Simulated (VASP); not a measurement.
Set up this calculation in VASP 6.6.1, as the native input.

```yaml
Task: single point
Functional: PBE
Dispersion: D3(BJ)
Potentials_or_basis: VASP PAW PBE potentials, release 64 (Sn_d, S, Se)
Cutoff: 520 eV
k_mesh: 12 × 12 × 1
Occupations: gaussian, width 0.01 eV
Spin: no spin polarisation
Dipole_correction: yes
Further_INCAR_settings: ALGO = Fast; EDIFF = 1e-07; NBANDS = 20
```

The structure of SnSeS lies in POSCAR:

```
SnSeS
1.0
    3.6700000000      0.0000000000      0.0000000000
   -1.8350000000      3.1783132319      0.0000000000
    0.0000000000      0.0000000000     32.0000000000
Sn S Se
1 1 1
Direct
    0.0000000000      0.0000000000      0.5016723205
    0.3333333333      0.6666666667      0.5512419631
    0.3333333333      0.6666666667      0.4470857131
```

The cell was built by a generator and needn't be a form met in nature.

These files were run (other wordings do the same):

INCAR

```
  ALGO = Fast
  DIPOL = 0.5 0.5 0.500
  EDIFF = 1E-7
  ENCUT = 520
  GGA = PE
  IDIPOL = 3
  ISIF = 2
  ISMEAR = 0
  IVDW = 12
  LASPH = T
  LCHARG = F
  LDIPOL = T
  LREAL = F
  LWAVE = F
  NBANDS = 20
  NELM = 100
  PREC = Accurate
  SIGMA = 0.01
```

KPOINTS

```
k-points
0
Gamma
  12 12 1
```

Potentials or basis: VASP PAW PBE potentials, release 64 (Sn_d, S, Se).

Launch:

```console
$ cat potpaw_PBE.64/Sn_d/POTCAR potpaw_PBE.64/S/POTCAR potpaw_PBE.64/Se/POTCAR > POTCAR
$ mpirun -np 1 vasp_std > vasp.out
```

It gave:

```json
{"Largest force": "0.015 eV/Å", "Band gap on the k mesh": "0.16 eV, indirect (least direct gap 0.61 eV)", "Dispersion energy per atom": "-0.245 eV"}
```

Caveat: spin-orbit coupling is left out, which moves the levels of the heavy elements.

Run time: 3.2 min on 1 thread of AMD EPYC 9R45 (Zen 5) (shared host), peak memory 0.5 GiB.
